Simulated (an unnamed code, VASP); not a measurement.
# WSe2 (2H-WSe2 monolayer) in two plane-wave programs

One calculation is typed for both programs; each brings its own data sets and cutoff. How far apart do they land?

Calculated with the unnamed code; plane waves, with VASP 6.6.1 beside it; band structure at PBE with D3(BJ), band structure at PBE with D3(BJ), spin-orbit coupling and single point at PBE with D3(BJ).

## 1. Starting point

The cell holds 3 atoms: 1 W and 2 Se. Its edges and angles: a = 3.279 Å, b = 3.279 Å, c = 22.000 Å, α = 90.0°, β = 90.0°, γ = 120.0°. Vacuum lies along c.

As a file:

```xyz
3
Lattice="3.2787 0.0000 0.0000 -1.6393 2.8394 0.0000 0.0000 0.0000 22.0000" Properties=species:S:1:pos:R:3
W     0.0000    1.8929   11.0000
Se    1.6393    0.9465    9.3147
Se    1.6393    0.9465   12.6853
```

## 2. VASP: band structure, PBE with D3(BJ)

The same path points are solved in both programs, so levels can be compared one by one.

Lines of VASP's logs that name or quote its potential files are left out.

INCAR

```
SYSTEM = WSe2
PREC = Normal
ENCUT = 350
EDIFF = 1E-06
NELM = 120
ISMEAR = 0
SIGMA = 0.03
LREAL = .FALSE.
ALGO = Fast
GGA = PE
IVDW = 12
NBANDS = 15
LASPH = .TRUE.
LORBIT = 11
LWAVE = .FALSE.
LCHARG = .TRUE.
IDIPOL = 3
LDIPOL = .TRUE.
DIPOL = 0.5 0.5 0.5
LVHAR = .TRUE.
LVACPOTAV = .TRUE.
NEDOS = 1500
LELF = .TRUE.
```

POSCAR

```
WSe2
1.0
    3.2786754165      0.0000000000      0.0000000000
   -1.6393377083      2.8394162015      0.0000000000
    0.0000000000      0.0000000000     22.0000000000
W Se
1 2
Direct
    0.3333333333      0.6666666667      0.5000000000
    0.6666666667      0.3333333333      0.4233974758
    0.6666666667      0.3333333333      0.5766025242
```

KPOINTS

```
Automatic mesh
0
Gamma
12 12 1
0 0 0
```

KPOINTS_OPT

```
Line mode
14
Line-mode
Reciprocal
  0.00000000   0.00000000   0.00000000 GAMMA
  0.50000000   0.00000000   0.00000000 M

  0.50000000   0.00000000   0.00000000 M
  0.33333333   0.33333333   0.00000000 K

  0.33333333   0.33333333   0.00000000 K
  0.00000000   0.00000000   0.00000000 GAMMA
```

PAW data sets: W and Se (PBE family, release 64).

Command:

```bash
$ mpirun -np 4 vasp_std
```

Numbers of over 12 decimals in the logs are rounded to 6 here.

Log:

```text
[banner, memory and clock lines left out]
running    4 mpi-ranks, on    1 nodes
 distrk:  each k-point on    4 cores,    1 groups
 distr:  one band on    1 cores,    4 groups

 POSCAR found type information on POSCAR W Se
 POSCAR found :  2 types and       3 ions
 LDA part: xc-table for (Slater+PW92), standard interpolation
|                                                                             |
|           W    W    AA    RRRRR   N    N  II  N    N   GGGG   !!!           |
|           W    W   A  A   R    R  NN   N  II  NN   N  G    G  !!!           |
|           W    W  A    A  R    R  N N  N  II  N N  N  G       !!!           |
|           W WW W  AAAAAA  RRRRR   N  N N  II  N  N N  G  GGG   !            |
|           WW  WW  A    A  R   R   N   NN  II  N   NN  G    G                |
|           W    W  A    A  R    R  N    N  II  N    N   GGGG   !!!           |
|                                                                             |
|     The number of bands has been changed from the values supplied in        |
|     The orbitals not found in the WAVECAR file will be initialized with     |
|     random numbers, which is usually adequate. For correlated               |
|     calculations, however, you should redo the groundstate calculation.     |
|     I found NBANDS = 15. Now, NBANDS = 16.                                  |
|                                                                             |

 POSCAR, INCAR and KPOINTS ok, starting setup
 FFT: planning ... GRIDC
 FFT: planning ... GRID_SOFT
 FFT: planning ... GRID
 WAVECAR not read
 entering main loop
       N       E                     dE             d eps       ncg     rms          rms(c)
DAV:   1     0.102205008110E+03    0.10221E+03   -0.49362E+03   608   0.606E+02
DAV:   2    -0.111487285677E+02   -0.11335E+03   -0.10431E+03   872   0.145E+02
DAV:   3    -0.224976186885E+02   -0.11349E+02   -0.11239E+02   872   0.549E+01
DAV:   4    -0.226941366337E+02   -0.19652E+00   -0.19588E+00   720   0.877E+00
DAV:   5    -0.226976944134E+02   -0.35578E-02   -0.35571E-02   864   0.104E+00    0.224E+01
RMM:   6    -0.218788920470E+02    0.81880E+00   -0.18206E+00   680   0.668E+00    0.816E+00
RMM:   7    -0.216968656666E+02    0.18203E+00   -0.54325E-01   683   0.427E+00    0.562E+00
RMM:   8    -0.216640232962E+02    0.32842E-01   -0.29216E-01   730   0.296E+00    0.949E-01
RMM:   9    -0.216604796401E+02    0.35437E-02   -0.33889E-02   718   0.161E+00    0.120E+00
RMM:  10    -0.216604502506E+02    0.29389E-04   -0.74017E-03   746   0.374E-01    0.963E-01
RMM:  11    -0.216601756768E+02    0.27457E-03   -0.19875E-03   766   0.233E-01    0.482E-01
RMM:  12    -0.216600269504E+02    0.14873E-03   -0.51656E-04   766   0.117E-01    0.221E-01
RMM:  13    -0.216601202688E+02   -0.93318E-04   -0.17199E-04   781   0.611E-02    0.725E-02
RMM:  14    -0.216605207196E+02   -0.40045E-03   -0.14002E-04   770   0.539E-02    0.787E-02
RMM:  15    -0.216605928439E+02   -0.72124E-04   -0.28733E-05   791   0.229E-02    0.783E-02
RMM:  16    -0.216607034887E+02   -0.11064E-03   -0.12844E-05   734   0.151E-02    0.259E-02
RMM:  17    -0.216607414018E+02   -0.37913E-04   -0.34150E-06   630   0.832E-03    0.167E-02
RMM:  18    -0.216607706321E+02   -0.29230E-04   -0.19335E-06   626   0.518E-03    0.351E-03
RMM:  19    -0.216607723246E+02   -0.16925E-05   -0.36641E-07   487   0.250E-03    0.273E-03
RMM:  20    -0.216607741312E+02   -0.18066E-05   -0.11826E-07   432   0.168E-03    0.418E-03
RMM:  21    -0.216607745530E+02   -0.42182E-06   -0.31381E-08   318   0.115E-03
|                                                                             |
|           W    W    AA    RRRRR   N    N  II  N    N   GGGG   !!!           |
|           W    W   A  A   R    R  NN   N  II  NN   N  G    G  !!!           |
|           W    W  A    A  R    R  N N  N  II  N N  N  G       !!!           |
|           W WW W  AAAAAA  RRRRR   N  N N  II  N  N N  G  GGG   !            |
|           WW  WW  A    A  R   R   N   NN  II  N   NN  G    G                |
|           W    W  A    A  R    R  N    N  II  N    N   GGGG   !!!           |
|                                                                             |
|     Did not find any points to average over, which means that no vacuum     |
|     field-free region was found. Please increase the size of  your cell     |
|     in the dimension of the dipole correction to obtain accurate            |
|     workfunction values.                                                    |
|                                                                             |

   1 F= -.22677603E+02 E0= -.22677603E+02  d E =-.234425E-11
 Start KPOINTS_OPT (optional k-point list driver)
k-point batch [1-19\42]
       N       E                     dE             ncg
DAV:   1    -0.260389003021E+03   -0.61906E+04      616
DAV:   2    -0.228596619590E+04   -0.20256E+04      904
DAV:   3    -0.248948035395E+04   -0.20351E+03      840
DAV:   4    -0.249305074542E+04   -0.35704E+01      696
DAV:   5    -0.249312108020E+04   -0.70335E-01      800
DAV:   6    -0.249312357232E+04   -0.24921E-02      784
DAV:   7    -0.249312368289E+04   -0.11056E-03      872
DAV:   8    -0.249312368537E+04   -0.24794E-05      672
DAV:   9    -0.249312368554E+04   -0.17205E-06      592
[...]
k-point batch [39-42\42]
       N       E                     dE             ncg
DAV:   1     0.702802006385E+04   -0.17550E+03      128
DAV:   2     0.666996160655E+04   -0.35806E+03      176
DAV:   3     0.662433557776E+04   -0.45626E+02      176
DAV:   4     0.662325574820E+04   -0.10798E+01      160
DAV:   5     0.662323397005E+04   -0.21778E-01      160
DAV:   6     0.662323321261E+04   -0.75744E-03      144
DAV:   7     0.662323319351E+04   -0.19103E-04      192
DAV:   8     0.662323319237E+04   -0.11311E-05      120
DAV:   9     0.662323319230E+04   -0.74653E-07      136
```

Parts of OUTCAR (step 2):

```text
ion  position               nearest neighbor table
   1  0.333  0.667  0.500-   2 2.53   3 2.53   2 2.53   3 2.53   2 2.53   3 2.53
   2  0.667  0.333  0.423-   1 2.53   1 2.53   1 2.53
   3  0.667  0.333  0.577-   1 2.53   1 2.53   1 2.53

  LATTYP: Found a hexagonal cell.
 ALAT       =     3.2786754165
 C/A-ratio  =     6.7100268265

 Subroutine GETGRP returns: Found 12 space group operations
 (whereof 12 operations were pure point group operations)

The static configuration has the point symmetry D_3h.

 Found     19 irreducible k-points:

   k-points           NKPTS =     19   k-points in BZ     NKDIM =     19   number of bands    NBANDS=     16

   dimension x,y,z NGX =    16 NGY =   16 NGZ =  108
   dimension x,y,z NGXF=    32 NGYF=   32 NGZF=  216

   ENCUT  =  350.0 eV  25.72 Ry    5.07 a.u.   5.00  5.00 33.56*2*pi/ulx,y,z

   NELECT =      18.0000    total number of electrons

 k-points in reciprocal lattice and weights: Automatic mesh
   0.00000000  0.00000000  0.00000000       0.007
   0.08333333 -0.00000000  0.00000000       0.042
   0.16666667 -0.00000000  0.00000000       0.042
   0.25000000  0.00000000  0.00000000       0.042
   0.33333333 -0.00000000  0.00000000       0.042
   0.41666667  0.00000000  0.00000000       0.042
   0.50000000  0.00000000  0.00000000       0.021
   0.08333333  0.08333333  0.00000000       0.042
   0.16666667  0.08333333  0.00000000       0.083
[...]
0.33333333  0.25000000  0.00000000       0.083
   0.33333333  0.33333333  0.00000000       0.014

 dipolmoment           0.000000      0.000000      0.000000 electrons x Angstroem

 average (electrostatic) potential at core
       1 -47.8075       2 -60.3246       3 -60.3246

 E-fermi :  -1.9424

 k-point     1 :       0.0000    0.0000    0.0000
  band No.  band energies     occupation
    ...
      5      -4.3621      2.00000
      6      -4.3392      2.00000
      7      -3.2247      2.00000
      8      -3.2247      2.00000
      9      -2.5216      2.00000
     10       0.9490      0.00000
     11       0.9490      0.00000
     12       1.1003      0.00000
     13       1.1003      0.00000
     14       2.2084      0.00000
    ...

 k-point     2 :       0.0833   -0.0000    0.0000
  band No.  band energies     occupation
    ...
      5      -4.5545      2.00000
      6      -4.2587      2.00000
      7      -3.4045      2.00000
      8      -3.2127      2.00000
      9      -2.5437      2.00000
     10       0.6286      0.00000
     11       0.6976      0.00000
     12       0.9617      0.00000
     13       1.1276      0.00000
     14       2.5139      0.00000
    ...

 k-point     3 :       0.1667   -0.0000    0.0000
  band No.  band energies     occupation
    ...
      5      -5.0562      2.00000
      6      -3.9723      2.00000
      7      -3.8248      2.00000
      8      -3.3967      2.00000
      9      -2.6957      2.00000
     10       0.0111      0.00000
     11       0.4895      0.00000
     12       0.6496      0.00000
     13       1.5235      0.00000
     14       2.9586      0.00000
    ...

 Edisp (eV)   -1.01683

  Total       0.00022     0.00022    -0.09779    -0.00000     0.00000     0.00000
  in kB       0.00171     0.00171    -0.76501    -0.00000     0.00000     0.00000
  external pressure =       -0.25 kB  Pullay stress =        0.00 kB

  energy-cutoff  :      350.00
  volume of cell :      204.81
      direct lattice vectors                 reciprocal lattice vectors
     3.278675417  0.000000000  0.000000000     0.305001219  0.176092536  0.000000000
    -1.639337708  2.839416202  0.000000000     0.000000000  0.352185072  0.000000000
     0.000000000  0.000000000 22.000000000     0.000000000  0.000000000  0.045454545

 POSITION                                       TOTAL-FORCE (eV/Angst)
 -----------------------------------------------------------------------------------
     -0.00000      1.89294     11.00000        -0.000000      0.000000      0.000000
      1.63934      0.94647      9.31474        -0.000000      0.000000      0.008614
      1.63934      0.94647     12.68526         0.000000     -0.000000     -0.008614
 -----------------------------------------------------------------------------------
    total drift:                                0.000001     -0.000001      0.000000

  FREE ENERGIE OF THE ION-ELECTRON SYSTEM (eV)
  ---------------------------------------------------
  free  energy   TOTEN  =       -22.6776034557 eV

  energy  without entropy=      -22.6776034557  energy(sigma->0) =      -22.67760346

 vacuum level on the upper side and lower side of the slab         2.989         2.989

 total charge
# of ion       s       p       d       tot
------------------------------------------
    1        0.537   0.624   4.200   5.361
    2        1.475   2.352   0.068   3.895
    3        1.475   2.352   0.068   3.895
--------------------------------------------------
tot          3.487   5.327   4.336  13.150

[... 3 further parts left out ...]
```

This run has no spin polarisation, so a moment on W, if there is one, isn't seen.

[end of part 1 of 3]

[Lines on the potential files, build, host, timing and source positions are cut from VASP's logs without a mark.]

[Logs are printed without paths, hosts, clocks, repeated set-up lines and the standing remarks that a program may print on its own settings, such as how far it seeks lower states.]

[Hosts, paths, dates, database ids (printed as entryN), source tags and the programs' standing remarks are cut or masked in the printed files.]
